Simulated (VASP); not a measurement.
# MoSeS in VASP: single point with PBEsol+D4

Aim: the single point of MoSeS with PBEsol+D4.

Everything below comes from runs of VASP 6.6.1. Logs are shortened: lines on timing, memory, paths and dates and some standing lists are left out, and cuts for length are marked.

## Step 1: Starting point

The cell holds a slab with vacuum, 3 atoms: a = 3.236 Å, b = 3.236 Å, c = 24.520 Å, α = 90.00°, β = 90.00°, γ = 120.00°.

The cell was built by a generator and needn't be a form met in nature.

## Step 2: Single point, PBEsol+D4

Contents of INCAR:

```
SYSTEM = MoSeS
PREC = Accurate ; ENCUT = 520
EDIFF = 1E-7 ; ISMEAR = 0
SIGMA = 0.04 ; LREAL = .False.
LASPH = .True. ; NELM = 100
ALGO = Normal ; ISIF = 2
LWAVE = .False. ; LCHARG = .True.
LDIPOL = .True. ; IDIPOL = 3
DIPOL = 0.5 0.5 0.617 ; GGA = PS
IVDW = 13 ; LELF = .True.
LVHAR = .True. ; LVACPOTAV = .True.
NBANDS = 20
```

Contents of KPOINTS:

```
Automatic mesh
0
Gamma
  12 12 1
  0 0 0
```

Contents of POSCAR:

```
MoSeS
1.0
    3.2356011325      0.0000000000      0.0000000000
   -1.6178005663      2.8021127773      0.0000000000
    0.0000000000      0.0000000000     24.5200000000
S Mo Se
1 1 1
Direct
    0.0000000000      0.0000000000      0.5534776713
    0.3333333333      0.6666666667      0.6147975939
    0.0000000000      0.0000000000      0.6835215252
```

Potentials or basis: VASP PAW PBE potentials, release 64 (S, Mo_sv, Se).

Started as:

```console
$ cat potpaw_PBE.64/S/POTCAR potpaw_PBE.64/Mo_sv/POTCAR potpaw_PBE.64/Se/POTCAR > POTCAR
$ mpirun -np 1 vasp_std > vasp.out
```

OUTCAR:

```text
SYSTEM = MoSeS
   PREC = Accurate
   ENCUT = 520
   EDIFF = 1E-7
   ISMEAR = 0
   LREAL = .False.
   LASPH = .True.
   NELM = 100
   ISIF = 2
   GGA = PS
   IVDW = 13

 ion  position               nearest neighbor table
   1  0.000  0.000  0.553-   2 2.40   2 2.40   2 2.40
   2  0.333  0.667  0.615-   1 2.40   1 2.40   1 2.40   3 2.52   3 2.52   3 2.52
   3  0.000  0.000  0.684-   2 2.52   2 2.52   2 2.52

  LATTYP: Found a hexagonal cell.
 ALAT       =     3.2356011325
 C/A-ratio  =     7.5781899548

  Lattice vectors:

 A1 = (   3.2356011325,   0.0000000000,   0.0000000000)
 A2 = (  -1.6178005663,   2.8021127773,   0.0000000000)
 A3 = (   0.0000000000,   0.0000000000,  24.5200000000)

Analysis of symmetry for initial positions (statically):
=====================================================================
 Subroutine PRICEL returns:
 Original cell was already a primitive cell.

 Routine SETGRP: Setting up the symmetry group for a
 hexagonal supercell.

 Subroutine GETGRP returns: Found  6 space group operations
 (whereof  6 operations were pure point group operations)
 out of a pool of 24 trial point group operations.

The static configuration has the point symmetry C_3v.

Analysis of symmetry for dynamics (positions and initial velocities):
=====================================================================
 Subroutine PRICEL returns:
 Original cell was already a primitive cell.

 Routine SETGRP: Setting up the symmetry group for a
 hexagonal supercell.

 Subroutine GETGRP returns: Found  6 space group operations
 (whereof  6 operations were pure point group operations)
 out of a pool of 24 trial point group operations.

The dynamic configuration has the point symmetry C_3v.

 Subroutine INISYM returns: Found  6 space group operations
 (whereof  6 operations are pure point group operations),
 and found     1 'primitive' translations

----------------------------------------------------------------------------------------

                                     Primitive cell

  volume of cell :     222.3111

  direct lattice vectors                    reciprocal lattice vectors
     3.235601132  0.000000000  0.000000000     0.309061581  0.178436787  0.000000000
    -1.617800566  2.802112777  0.000000000     0.000000000  0.356873573  0.000000000
     0.000000000  0.000000000 24.520000000     0.000000000  0.000000000  0.040783034

  length of vectors
     3.235601132  3.235601133 24.520000000     0.356873573  0.356873573  0.040783034

  position of ions in fractional coordinates (direct lattice)
     0.000000000  0.000000000  0.553477671
     0.333333333  0.666666667  0.614797594
     0.000000000  0.000000000  0.683521525

  ion indices of the primitive-cell ions
   primitive index   ion index
                 1           1
                 2           2
                 3           3

----------------------------------------------------------------------------------------

 KPOINTS: Automatic mesh

Automatic generation of k-mesh.
 Grid dimensions read from file:
 generate k-points for:   12   12    1

 Generating k-lattice:

  Cartesian coordinates                     Fractional coordinates (reciprocal lattice)
     0.025755132  0.014869732  0.000000000     0.083333333 -0.000000000  0.000000000
     0.000000000  0.029739464  0.000000000     0.000000000  0.083333333  0.000000000
     0.000000000  0.000000000  0.040783034     0.000000000  0.000000000  1.000000000

  Length of vectors
     0.029739464  0.029739464  0.040783034

  Shift w.r.t. Gamma in fractional coordinates (k-lattice)
     0.000000000  0.000000000  0.000000000

 Subroutine IBZKPT returns following result:
 ===========================================

 Found     19 irreducible k-points:

 Following reciprocal coordinates:
            Coordinates               Weight
  0.000000  0.000000  0.000000      1.000000
  0.083333 -0.000000  0.000000      6.000000
  0.166667 -0.000000  0.000000      6.000000
  0.250000 -0.000000  0.000000      6.000000
  0.333333  0.000000  0.000000      6.000000
  0.416667 -0.000000  0.000000      6.000000
[... 11 lines left out ...]
  0.333333  0.250000  0.000000     12.000000
  0.333333  0.333333  0.000000      2.000000
   k-points           NKPTS =     19   k-points in BZ     NKDIM =     19   number of bands    NBANDS=     20
   number of dos      NEDOS =    301   number of ions     NIONS =      3
   total plane-waves  NPLWV = 110592
   dimension x,y,z NGX =    24 NGY =   24 NGZ =  192
   dimension x,y,z NGXF=    48 NGYF=   48 NGZF=  384
   ions per type =               1   1   1
   NGX,Y,Z   is equivalent  to a cutoff of  12.33, 12.33, 13.02 a.u.
   NGXF,Y,Z  is equivalent  to a cutoff of  24.66, 24.66, 26.04 a.u.
 SYSTEM =  MoSeS
   PREC   = accura    normal or accurate (medium, high low for compatibility)
   ISTART =      0    job   : 0-new  1-cont  2-samecut
   ICHARG =      2    charge: 1-file 2-atom 10-const
   ISPIN  =      1    spin polarized calculation?
   LNONCOLLINEAR =      F non collinear calculations
   LSORBIT =      F    spin-orbit coupling
   LASPH  =      T    aspherical Exc in radial PAW
   ENCUT  =  520.0 eV  38.22 Ry    6.18 a.u.   6.02  6.02 45.59*2*pi/ulx,y,z
   NELM   =    100;   NELMIN=  2; NELMDL= -5     # of ELM steps
   EDIFF  = 0.1E-06   stopping-criterion for ELM
   LREAL  =      F    real-space projection
   EDIFFG = 0.1E-05   stopping-criterion for IOM
   NSW    =      0    number of steps for IOM
   IBRION =     -1    ionic relax: 0-MD 1-quasi-New 2-CG
   NFREE  =      0    steps in history (QN), initial steepest desc. (CG)
   ISIF   =      2    stress and relaxation
   ISYM   =      2    0-nonsym 1-usesym 2-fastsym
   POTIM  = 0.5000    time-step for ionic-motion
   TEBEG  =    0.0;   TEEND  =   0.0 temperature during run
   PSTRESS=    0.0 pullay stress
   NELECT =      26.0000    total number of electrons
   NUPDOWN=      -1.0000    fix difference up-down
   EMIN   =  10.00;   EMAX   =-10.00  energy-range for DOS
   EFERMI =   0.00;   METHOD = LEGACY
   ISMEAR =     0;   SIGMA  =   0.04  broadening in eV -4-tet -1-fermi 0-gaus
   EFERMI_NEDOS =   21; number of points for ismear=-14 and -15
   IALGO  =     38    algorithm
   IMIX   =      4    mixing-type and parameters
     AMIX     =   0.40;   BMIX     =  1.00
     AMIX_MAG =   1.60;   BMIX_MAG =  1.00
  volume/ion in A,a.u.               =      74.10       500.08
  Fermi-wavevector in a.u.,A,eV,Ry     =   0.800594  1.512903  8.720662  0.640951
  Thomas-Fermi vector in A             =   1.907919
   LORBIT       =      0    0 simple, 1 ext, 2 COOP (PROOUT), +10 PAW based schemes
   GGA     = PS    functional components
   LHFCALC =     F    Hartree Fock is set to
   AEXX    =    0.0000 exact exchange contribution
   IVDW    =    13    specifies the selected vdW correction
   LEPSILON=     F    determine dielectric tensor
   LRPA    =     F    only Hartree local field effects (RPA)
 non-spin polarized calculation
 Gauss-broadening in eV      SIGMA  =   0.04
  energy-cutoff  :      520.00
  volume of cell :      222.31
 maximum number of plane-waves:      6043
   NGX = 13   NGY = 13   NGZ = 91

 dipolmoment           0.000000      0.000000      0.000016 electrons x Angstroem

 number of electron      26.0000002 magnetization

 dipolmoment           0.000000      0.000000     -0.035272 electrons x Angstroem

 Free energy of the ion-electron system (eV)
  ---------------------------------------------------
  ext. energy  EPLUGINS =         0.00000000
  ---------------------------------------------------
  free energy    TOTEN  =       -22.47346709 eV

  energy without entropy =      -22.47346709  energy(sigma->0) =      -22.47346709

 E-fermi :  -2.2432     XC(G=0):  -3.1907

 val. band max:       -2.5694367444   @ k =   0.0000   0.0000   0.0000
 cond. band min:      -1.0720777758   @ k =   0.3333   0.3333   0.0000
 fundamental gap:      1.4973589686
 Fermi energy:        -2.2431807967

 k-point     1 :       0.0000    0.0000    0.0000
  band No.  band energies     occupation
      1     -63.3213      2.00000
      2     -37.5165      2.00000
      3     -37.3141      2.00000
      4     -37.3141      2.00000
      5     -16.9180      2.00000
      6     -15.5338      2.00000
[... 12 lines left out ...]
     19       3.0341      0.00000
     20       3.1171      0.00000

 k-point     2 :       0.0833   -0.0000    0.0000
  band No.  band energies     occupation
      1     -63.3192      2.00000
      2     -37.5120      2.00000
      3     -37.3362      2.00000
      4     -37.3191      2.00000
      5     -16.8176      2.00000
      6     -15.4864      2.00000
[... 12 lines left out ...]
     19       3.2243      0.00000
     20       3.2676      0.00000

 k-point     3 :       0.1667   -0.0000    0.0000
  band No.  band energies     occupation
      1     -63.3136      2.00000
      2     -37.4998      2.00000
      3     -37.3963      2.00000
      4     -37.3328      2.00000
      5     -16.5308      2.00000
      6     -15.3517      2.00000
[... 12 lines left out ...]
     19       3.6185      0.00000
     20       3.6843      0.00000

 k-point     4 :       0.2500   -0.0000    0.0000
  band No.  band energies     occupation
      1     -63.3059      2.00000
      2     -37.4833      2.00000
      3     -37.4772      2.00000
      4     -37.3515      2.00000
      5     -16.1025      2.00000
      6     -15.1538      2.00000
[... 314 lines left out ...]
 k-point    18 :       0.3333    0.2500    0.0000
  band No.  band energies     occupation
      1     -63.2876      2.00000
      2     -37.5814      2.00000
      3     -37.4816      2.00000
      4     -37.4434      2.00000
      5     -14.8552      2.00000
      6     -14.5641      2.00000
[... 12 lines left out ...]
     19       5.2813      0.00000
     20       6.4365      0.00000

 k-point    19 :       0.3333    0.3333    0.0000
  band No.  band energies     occupation
      1     -63.2865      2.00000
      2     -37.5583      2.00000
      3     -37.5182      2.00000
      4     -37.4412      2.00000
      5     -14.7765      2.00000
      6     -14.5195      2.00000
[... 12 lines left out ...]
     19       4.5854      0.00000
     20       6.8196      0.00000

------------------------ aborting loop because EDIFF is reached ----------------------------------------

  DFT-D4 for vdW energy calculation

  Edisp (eV):   -0.52640

  FORCE on cell =-STRESS in cart. coord.  units (eV):
  Direction    XX          YY          ZZ          XY          YZ          ZX
  --------------------------------------------------------------------------------------
  -------------------------------------------------------------------------------------
  Total      -1.25248    -1.25248     0.20728     0.00000     0.00000    -0.00000
  in kB      -9.02655    -9.02655     1.49384     0.00000     0.00000    -0.00000
  external pressure =       -5.52 kB  Pullay stress =        0.00 kB

 VOLUME and BASIS-vectors are now :
 -----------------------------------------------------------------------------
  energy-cutoff  :      520.00
  volume of cell :      222.31
      direct lattice vectors                 reciprocal lattice vectors
     3.235601132  0.000000000  0.000000000     0.309061581  0.178436787  0.000000000
    -1.617800566  2.802112777  0.000000000     0.000000000  0.356873573  0.000000000
     0.000000000  0.000000000 24.520000000     0.000000000  0.000000000  0.040783034

 POSITION                                       TOTAL-FORCE (eV/Angst)
 -----------------------------------------------------------------------------------
      0.00000      0.00000     13.57127        -0.000000      0.000000     -0.120335
     -0.00000      1.86808     15.07484         0.000000      0.000000      0.099200
      0.00000      0.00000     16.75995        -0.000000      0.000000      0.021135
 -----------------------------------------------------------------------------------
    total drift:                                0.000000     -0.000000      0.000147

  FREE ENERGIE OF THE ION-ELECTRON SYSTEM (eV)
  ---------------------------------------------------
  free  energy   TOTEN  =       -22.9998702258 eV

  energy  without entropy=      -22.9998702258  energy(sigma->0) =      -22.99987023

 vacuum level on the upper side and lower side of the slab         2.724         3.428
```

It took 2.2 min on 1 thread of Intel Xeon 6975P-C (Granite Rapids), shared host; peak memory 0.35 GiB.

What came out:

```
Free energy                            : -22.9999 eV
Largest force                          : 0.120 eV/Å
Band gap on the k mesh                 : 1.50 eV, indirect (least direct gap 1.58 eV)
Dispersion energy per atom             : -0.175 eV
Ionisation potential of the upper face : 5.29 eV
```

Forces in eV/Å, atoms in the order of the input:
```
S    0.000  0.000 -0.120
Mo   0.000  0.000  0.099
Se   0.000  0.000  0.021
```

Levels at points of the mesh, in eV from the valence-band top:
| k point | band 9 | band 10 | band 11 | band 12 | band 13 | band 14 | band 15 | band 16 | band 17 | band 18 |
| --- | --- | --- | --- | --- | --- | --- | --- | --- | --- | --- |
| (0.00, 0.00, 0.00) | -2.63 | -1.92 | -1.31 | -1.31 | 0.00 | 2.83 | 2.83 | 3.20 | 3.20 | 4.84 |
| (0.50, 0.00, 0.00) | -4.01 | -3.11 | -1.89 | -0.83 | -0.68 | 2.06 | 2.50 | 3.70 | 4.27 | 5.79 |

Caveat: the PAW data sets were made with another functional, which shifts forces and pressure a little.
